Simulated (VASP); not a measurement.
# Ga2W (P6/mmm) in VASP: notebook

Runs on Ga2W. Level: PBE. Tasks: single point.

Everything below comes from runs of VASP 6.6.1. Logs are shortened: lines on timing, memory, paths and dates and some standing lists are left out, and cuts for length are marked.

### Step 1. The cell of the first run

Symmetry: P6/mmm, No. 191, hexagonal system. Conventional cell: a = 4.498 Å, b = 4.498 Å, c = 2.626 Å, α = 90.00°, β = 90.00°, γ = 120.00°. Within 3.5 Å of W (site symmetry 6/mmm) lie 2 W at 2.63 Å and 12 Ga at 2.91 Å. Ga (site symmetry -6m2) has 5 Ga at 2.60 to 2.63 Å and 6 W at 2.91 Å within 3.4 Å.

### Step 2. Single point, PBE

INCAR

```
SYSTEM = Ga2W
PREC = Accurate
ENCUT = 500
EDIFF = 1E-6
ISMEAR = -1
SIGMA = 0.05
LREAL = .False.
LASPH = .True.
NELM = 120
ALGO = Normal
ISIF = 2
LWAVE = .False.
LCHARG = .False.
GGA = PE
NBANDS = 27
GGA_COMPAT = .False.
```

KPOINTS

```
Automatic mesh
0
Gamma
  5 5 7
  0 0 0
```

POSCAR

```
Ga2W
1.0
    4.4978468683      0.0000000000      0.0000000000
   -2.2489234342      3.8952496503      0.0000000000
    0.0000000000      0.0000000000      2.6264355305
W Ga
1 2
Direct
    0.0000000000      0.0000000000      0.0000000000
    0.3333333333      0.6666666667      0.5000000000
    0.6666666667      0.3333333333      0.5000000000
```

Potentials or basis: VASP PAW PBE potentials, release 64 (W_sv, Ga_d).

The run is started by

```
> cat potpaw_PBE.64/W_sv/POTCAR potpaw_PBE.64/Ga_d/POTCAR > POTCAR
> mpirun -np 1 vasp_std > vasp.out
```

OUTCAR:

```text
SYSTEM = Ga2W
   PREC = Accurate
   ENCUT = 500
   EDIFF = 1E-6
   ISMEAR = -1
   LREAL = .False.
   LASPH = .True.
   NELM = 120
   ISIF = 2
   GGA = PE

 ion  position               nearest neighbor table
   1  0.000  0.000  0.000-   2 2.91   3 2.91   2 2.91   3 2.91   3 2.91   3 2.91   2 2.91   2 2.91
                             3 2.91   3 2.91   2 2.91   2 2.91
   2  0.333  0.667  0.500-   3 2.60   3 2.60   3 2.60   1 2.91   1 2.91   1 2.91   1 2.91   1 2.91
                             1 2.91
   3  0.667  0.333  0.500-   2 2.60   2 2.60   2 2.60   1 2.91   1 2.91   1 2.91   1 2.91   1 2.91
                             1 2.91

  LATTYP: Found a hexagonal cell.
 ALAT       =     4.4978468683
 C/A-ratio  =     0.5839317361

  Lattice vectors:

 A1 = (   4.4978468683,   0.0000000000,   0.0000000000)
 A2 = (  -2.2489234342,   3.8952496503,   0.0000000000)
 A3 = (   0.0000000000,   0.0000000000,   2.6264355305)

Analysis of symmetry for initial positions (statically):
=====================================================================
 Subroutine PRICEL returns:
 Original cell was already a primitive cell.

 Routine SETGRP: Setting up the symmetry group for a
 hexagonal supercell.

 Subroutine GETGRP returns: Found 24 space group operations
 (whereof 24 operations were pure point group operations)
 out of a pool of 24 trial point group operations.

The static configuration has the point symmetry D_6h.

Analysis of symmetry for dynamics (positions and initial velocities):
=====================================================================
 Subroutine PRICEL returns:
 Original cell was already a primitive cell.

 Routine SETGRP: Setting up the symmetry group for a
 hexagonal supercell.

 Subroutine GETGRP returns: Found 24 space group operations
 (whereof 24 operations were pure point group operations)
 out of a pool of 24 trial point group operations.

The dynamic configuration has the point symmetry D_6h.

 Subroutine INISYM returns: Found 24 space group operations
 (whereof 24 operations are pure point group operations),
 and found     1 'primitive' translations

----------------------------------------------------------------------------------------

                                     Primitive cell

  volume of cell :      46.0158

  direct lattice vectors                    reciprocal lattice vectors
     4.497846868  0.000000000  0.000000000     0.222328601  0.128361477  0.000000000
    -2.248923434  3.895249650  0.000000000     0.000000000  0.256722955  0.000000000
     0.000000000  0.000000000  2.626435530     0.000000000  0.000000000  0.380744164

  length of vectors
     4.497846868  4.497846868  2.626435530     0.256722955  0.256722955  0.380744164

  position of ions in fractional coordinates (direct lattice)
     0.000000000  0.000000000  0.000000000
     0.333333333  0.666666667  0.500000000
     0.666666667  0.333333333  0.500000000

  ion indices of the primitive-cell ions
   primitive index   ion index
                 1           1
                 2           2
                 3           3

----------------------------------------------------------------------------------------

 KPOINTS: Automatic mesh

Automatic generation of k-mesh.
 Grid dimensions read from file:
 generate k-points for:    5    5    7

 Generating k-lattice:

  Cartesian coordinates                     Fractional coordinates (reciprocal lattice)
     0.044465720  0.025672295  0.000000000     0.200000000  0.000000000  0.000000000
     0.000000000  0.051344591  0.000000000     0.000000000  0.200000000  0.000000000
     0.000000000  0.000000000  0.054392023     0.000000000  0.000000000  0.142857143

  Length of vectors
     0.051344591  0.051344591  0.054392023

  Shift w.r.t. Gamma in fractional coordinates (k-lattice)
     0.000000000  0.000000000  0.000000000

 Subroutine IBZKPT returns following result:
 ===========================================

 Found     20 irreducible k-points:

 Following reciprocal coordinates:
            Coordinates               Weight
  0.000000  0.000000  0.000000      1.000000
  0.200000  0.000000  0.000000      6.000000
  0.400000 -0.000000  0.000000      6.000000
  0.200000  0.200000  0.000000      6.000000
  0.400000  0.200000  0.000000      6.000000
  0.000000  0.000000  0.142857      2.000000
[... 12 lines left out ...]
  0.200000  0.200000  0.428571     12.000000
  0.400000  0.200000  0.428571     12.000000
   k-points           NKPTS =     20   k-points in BZ     NKDIM =     20   number of bands    NBANDS=     27
   number of dos      NEDOS =    301   number of ions     NIONS =      3
   total plane-waves  NPLWV =  25920
   dimension x,y,z NGX =    36 NGY =   36 NGZ =   20
   dimension x,y,z NGXF=    72 NGYF=   72 NGZF=   40
   ions per type =               1   2
   NGX,Y,Z   is equivalent  to a cutoff of  13.31, 13.31, 12.66 a.u.
   NGXF,Y,Z  is equivalent  to a cutoff of  26.61, 26.61, 25.32 a.u.
 SYSTEM =  Ga2W
   PREC   = accura    normal or accurate (medium, high low for compatibility)
   ISTART =      0    job   : 0-new  1-cont  2-samecut
   ICHARG =      2    charge: 1-file 2-atom 10-const
   ISPIN  =      1    spin polarized calculation?
   LNONCOLLINEAR =      F non collinear calculations
   LSORBIT =      F    spin-orbit coupling
   LASPH  =      T    aspherical Exc in radial PAW
   ENCUT  =  500.0 eV  36.75 Ry    6.06 a.u.   8.20  8.20  4.79*2*pi/ulx,y,z
   NELM   =    120;   NELMIN=  2; NELMDL= -5     # of ELM steps
   EDIFF  = 0.1E-05   stopping-criterion for ELM
   LREAL  =      F    real-space projection
   EDIFFG = 0.1E-04   stopping-criterion for IOM
   NSW    =      0    number of steps for IOM
   IBRION =     -1    ionic relax: 0-MD 1-quasi-New 2-CG
   NFREE  =      0    steps in history (QN), initial steepest desc. (CG)
   ISIF   =      2    stress and relaxation
   ISYM   =      2    0-nonsym 1-usesym 2-fastsym
   POTIM  = 0.5000    time-step for ionic-motion
   TEBEG  =    0.0;   TEEND  =   0.0 temperature during run
   PSTRESS=    0.0 pullay stress
   NELECT =      40.0000    total number of electrons
   NUPDOWN=      -1.0000    fix difference up-down
   EMIN   =  10.00;   EMAX   =-10.00  energy-range for DOS
   EFERMI =   0.00;   METHOD = LEGACY
   ISMEAR =    -1;   SIGMA  =   0.05  broadening in eV -4-tet -1-fermi 0-gaus
   EFERMI_NEDOS =   21; number of points for ismear=-14 and -15
   IALGO  =     38    algorithm
   IMIX   =      4    mixing-type and parameters
     AMIX     =   0.40;   BMIX     =  1.00
     AMIX_MAG =   1.60;   BMIX_MAG =  1.00
  volume/ion in A,a.u.               =      15.34       103.51
  Fermi-wavevector in a.u.,A,eV,Ry     =   1.562401  2.952510 33.213152  2.441098
  Thomas-Fermi vector in A             =   2.665325
   LORBIT       =      0    0 simple, 1 ext, 2 COOP (PROOUT), +10 PAW based schemes
   GGA     = PE    functional components
   LHFCALC =     F    Hartree Fock is set to
   AEXX    =    0.0000 exact exchange contribution
   IVDW    =     0    specifies the selected vdW correction
   LEPSILON=     F    determine dielectric tensor
   LRPA    =     F    only Hartree local field effects (RPA)
 non-spin polarized calculation
  energy-cutoff  :      500.00
  volume of cell :       46.02
 maximum number of plane-waves:      1186
 NGX is ok and might be reduce to    36
   NGX = 17   NGY = 17   NGZ =  9

 number of electron      39.9999984 magnetization

 Free energy of the ion-electron system (eV)
  ---------------------------------------------------
  ext. energy  EPLUGINS =         0.00000000
  ---------------------------------------------------
  free energy    TOTEN  =       -17.90026908 eV

  energy without entropy =      -17.88650966  energy(sigma->0) =      -17.89338937

 E-fermi :   9.0618     XC(G=0): -12.7110

 val. band max:        8.9700847963   @ k =   0.2000   0.0000   0.0000
 cond. band min:       9.0909922632   @ k =   0.2000   0.2000   0.4286
 fundamental gap:      0.1209074669
 Fermi energy:         9.0617583652

 k-point     1 :       0.0000    0.0000    0.0000
  band No.  band energies     occupation
      1     -65.0968      2.00000
      2     -29.3429      2.00000
      3     -29.3429      2.00000
      4     -28.6565      2.00000
      5      -6.4311      2.00000
      6      -6.2338      2.00000
[... 19 lines left out ...]
     26      14.1350      0.00000
     27      18.1307      0.00000

 k-point     2 :       0.2000    0.0000    0.0000
  band No.  band energies     occupation
      1     -65.0969      2.00000
      2     -29.3455      2.00000
      3     -29.3434      2.00000
      4     -28.6565      2.00000
      5      -6.4164      2.00000
      6      -6.2628      2.00000
[... 19 lines left out ...]
     26      16.6153      0.00000
     27      18.8505      0.00000

 k-point     3 :       0.4000   -0.0000    0.0000
  band No.  band energies     occupation
      1     -65.0968      2.00000
      2     -29.3496      2.00000
      3     -29.3444      2.00000
      4     -28.6564      2.00000
      5      -6.3833      2.00000
      6      -6.3241      2.00000
[... 19 lines left out ...]
     26      18.3686      0.00000
     27      19.9751      0.00000

 k-point     4 :       0.2000    0.2000    0.0000
  band No.  band energies     occupation
      1     -65.0968      2.00000
      2     -29.3481      2.00000
      3     -29.3449      2.00000
      4     -28.6564      2.00000
      5      -6.3926      2.00000
      6      -6.2998      2.00000
[... 19 lines left out ...]
     26      18.3943      0.00000
     27      19.9272      0.00000
[... 396 lines left out ...]
      4     -29.2013      2.00000
      5      -6.2588      2.00000
      6      -6.2205      2.00000
[... 19 lines left out ...]
     26      14.9382      0.00000
     27      17.9675      0.00000

 k-point    19 :       0.2000    0.2000    0.4286
  band No.  band energies     occupation
      1     -65.0035      2.00000
      2     -29.8613      2.00000
      3     -29.2035      2.00000
      4     -29.2015      2.00000
      5      -6.2762      2.00000
      6      -6.2096      2.00000
[... 19 lines left out ...]
     26      15.2505      0.00000
     27      17.1193      0.00000

 k-point    20 :       0.4000    0.2000    0.4286
  band No.  band energies     occupation
      1     -65.0035      2.00000
      2     -29.8609      2.00000
      3     -29.2043      2.00000
      4     -29.2024      2.00000
      5      -6.2930      2.00000
      6      -6.2368      2.00000
[... 19 lines left out ...]
     26      16.3866      0.00000
     27      17.5628      0.00000

------------------------ aborting loop because EDIFF is reached ----------------------------------------

  FORCE on cell =-STRESS in cart. coord.  units (eV):
  Direction    XX          YY          ZZ          XY          YZ          ZX
  --------------------------------------------------------------------------------------
  -------------------------------------------------------------------------------------
  Total        0.5780010      0.5780010      1.4654636     -0.0000000     -0.0000000     -0.0000000
  in kB       20.1248408     20.1248408     51.0245191     -0.0000000     -0.0000000     -0.0000000
  external PRESSURE =      30.4247336 kB  Pullay stress =       0.0000000 kB

 VOLUME and BASIS-vectors are now :
 -----------------------------------------------------------------------------
  energy-cutoff  :      500.00
  volume of cell :       46.02
      direct lattice vectors                 reciprocal lattice vectors
     4.497846868  0.000000000  0.000000000     0.222328601  0.128361477  0.000000000
    -2.248923434  3.895249650  0.000000000     0.000000000  0.256722955  0.000000000
     0.000000000  0.000000000  2.626435530     0.000000000  0.000000000  0.380744164

 POSITION                                       TOTAL-FORCE (eV/Angst)
 -----------------------------------------------------------------------------------
      0.00000      0.00000      0.00000         0.000000      0.000000     -0.000000
     -0.00000      2.59683      1.31322         0.000000     -0.000000      0.000000
      2.24892      1.29842      1.31322        -0.000000      0.000000     -0.000000
 -----------------------------------------------------------------------------------
    total drift:                                0.000000      0.000000     -0.000000

  FREE ENERGIE OF THE ION-ELECTRON SYSTEM (eV)
  ---------------------------------------------------
  free  energy   TOTEN  =       -17.9002690797 eV

  energy  without entropy=      -17.8865096647  energy(sigma->0) =      -17.89338937
```

Wall time 22 s (1 thread of Intel Xeon 8481C, shared host); peak memory 0.18 GiB.

What came out:

```
Free energy            : -17.9003 eV
Pressure               : 3.0 GPa
Band gap on the k mesh : zero (bands 20 and 21 overlap by 2.12 eV)
```

Caveat: the cell stands under pressure; spin-orbit coupling is left out, which moves the levels of the heavy elements.

### Step 3. Single point, PBE

This run uses another cell than the first one, of 15.57 Å³/atom.

INCAR

```
SYSTEM = Ga2W
  PREC = Accurate
  ENCUT = 500
  EDIFF = 1E-6
  ISMEAR = -1
  SIGMA = 0.05
  LREAL = .False.
  LASPH = .True.
  NELM = 120
  ALGO = Normal
  ISIF = 2
  LWAVE = .False.
  LCHARG = .True.
  GGA = PE
  LELF = .True.
  LVHAR = .True.
  NBANDS = 27
  GGA_COMPAT = .False.
```

KPOINTS

```
regular mesh
0
Gamma
  5 5 7
  0 0 0
```

POSCAR

```
Ga2W
1.0
    4.5205636520      0.0000000000      0.0000000000
   -2.2602818260      3.9149229621      0.0000000000
    0.0000000000      0.0000000000      2.6397005814
W Ga
1 2
Direct
    0.0000000000      0.0000000000      0.0000000000
    0.3333333333      0.6666666667      0.5000000000
    0.6666666667      0.3333333333      0.5000000000
```

Potentials or basis: VASP PAW PBE potentials, release 64 (W_sv, Ga_d).

The run is started by

```
> cat potpaw_PBE.64/W_sv/POTCAR potpaw_PBE.64/Ga_d/POTCAR > POTCAR
> mpirun -np 1 vasp_std > vasp.out
```

Wall time 20 s (1 thread of Intel Xeon 8481C, shared host); peak memory 0.18 GiB.

The run converged. Its results:

| Quantity | Value |
| --- | --- |
| Free energy | -17.9082 eV |
| Pressure | 0.5 GPa |
| Band gap on the k mesh | zero (bands 20 and 21 overlap by 2.13 eV) |

Stress tensor (GPa, compression positive):
```
-0.24  0.00  0.00
 0.00 -0.24  0.00
 0.00  0.00  2.05
```

Levels at points of the mesh, in eV from the Fermi level:
| k point | band 16 | band 17 | band 18 | band 19 | band 20 | band 21 | band 22 | band 23 | band 24 | band 25 |
| --- | --- | --- | --- | --- | --- | --- | --- | --- | --- | --- |
| (0.00, 0.00, 0.00) | -4.51 | -4.51 | -4.01 | -3.06 | 0.63 | 0.63 | 2.68 | 2.68 | 4.67 | 4.67 |

Caveat: spin-orbit coupling is left out, which moves the levels of the heavy elements.

The gap in the log of VASP goes by the Fermi energy; the results here count the filled bands.